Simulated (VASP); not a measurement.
A convergence study with VASP on MnO (rock salt, AFM-II order): a few settings are varied, all else stays as given below, so the limit is that of these other settings. The cell's lengths are 1 % over those of the tabulated start and one atom is moved, so it is off equilibrium.

```xyz
4
Lattice="4.4844 2.2422 2.2422 2.2422 4.4844 2.2422 2.2422 2.2422 4.4844" Properties=species:S:1:pos:R:3 pbc="T T T"
Mn     0.0000     0.0000     0.0000
Mn     4.4844     4.4844     4.4844
O      2.2422     2.2422     2.2422
O      6.7872     6.7266     6.7266
```
Starting moments (μB, in the order of the record's atoms Mn Mn O O): 5.0 -5.0 0.0 0.0.

Computed with PBE GGA, VASP's PBE PAW potentials (set 64) (plane waves; VASP). The last row used: 700 eV cut-off, 7×7×7 Γ-centred mesh, Gaussian smearing of 0.050 eV, potentials Mn_sv O.

Gaps are read on the run's mesh, which can miss a band edge. Energies of different potentials or hybrids have different zeros.

```tsv
setting	E (eV/atom)	pressure (GPa)	largest force (eV/Å)	gap on the mesh (eV)	plane waves
ENCUT = 300, POTCAR Mn_pv O	-8.3581	-37.06	0.251	0.630	551
ENCUT = 400, POTCAR Mn_pv O	-8.2794	-9.30	0.223	0.680	831
ENCUT = 520, POTCAR Mn_pv O	-8.2723	-4.06	0.226	0.687	1226
ENCUT = 700, POTCAR Mn_pv O	-8.2746	-4.29	0.226	0.689	1909
ENCUT = 900, POTCAR Mn_pv O	-8.2752	-3.97	0.226	0.689	2791
ENCUT = 300, POTCAR Mn O	-8.3506	-37.13	0.254	0.660	551
ENCUT = 400, POTCAR Mn O	___	___	___	___	831
ENCUT = 520, POTCAR Mn O	-8.2683	-4.40	0.226	0.714	1226
ENCUT = 700, POTCAR Mn O	-8.2706	-4.60	0.225	0.716	1909
ENCUT = 900, POTCAR Mn O	___	___	0.225	___	2791
ENCUT = 300, POTCAR Mn_sv O	-8.0726	-157.25	0.308	0.825	551
ENCUT = 400, POTCAR Mn_sv O	-8.3113	-10.39	0.222	0.659	831
ENCUT = 520, POTCAR Mn_sv O	-8.3060	-6.10	0.222	0.659	1226
ENCUT = 700, POTCAR Mn_sv O	-8.3085	-4.86	0.218	0.659	1909
```

Question: Fill in the missing entries.

Answer: 
- ENCUT = 900, POTCAR Mn O, E (eV/atom): -8.2712
- ENCUT = 900, POTCAR Mn O, pressure (GPa): -4.33
- ENCUT = 900, POTCAR Mn O, gap on the mesh (eV): 0.717
- ENCUT = 400, POTCAR Mn O, E (eV/atom): -8.2764
- ENCUT = 400, POTCAR Mn O, pressure (GPa): -9.11
- ENCUT = 400, POTCAR Mn O, largest force (eV/Å): 0.224
- ENCUT = 400, POTCAR Mn O, gap on the mesh (eV): 0.710

Left out are rungs that failed or repeat a setting and relaxations that didn't move; long series are thinned to 24 rows.

The compound is MnO in the rock salt, AFM-II order structure. The cell was not relaxed at this level, it is distorted from the ideal structure. The spin order is the one that the start imposed; others were not tried in this run.
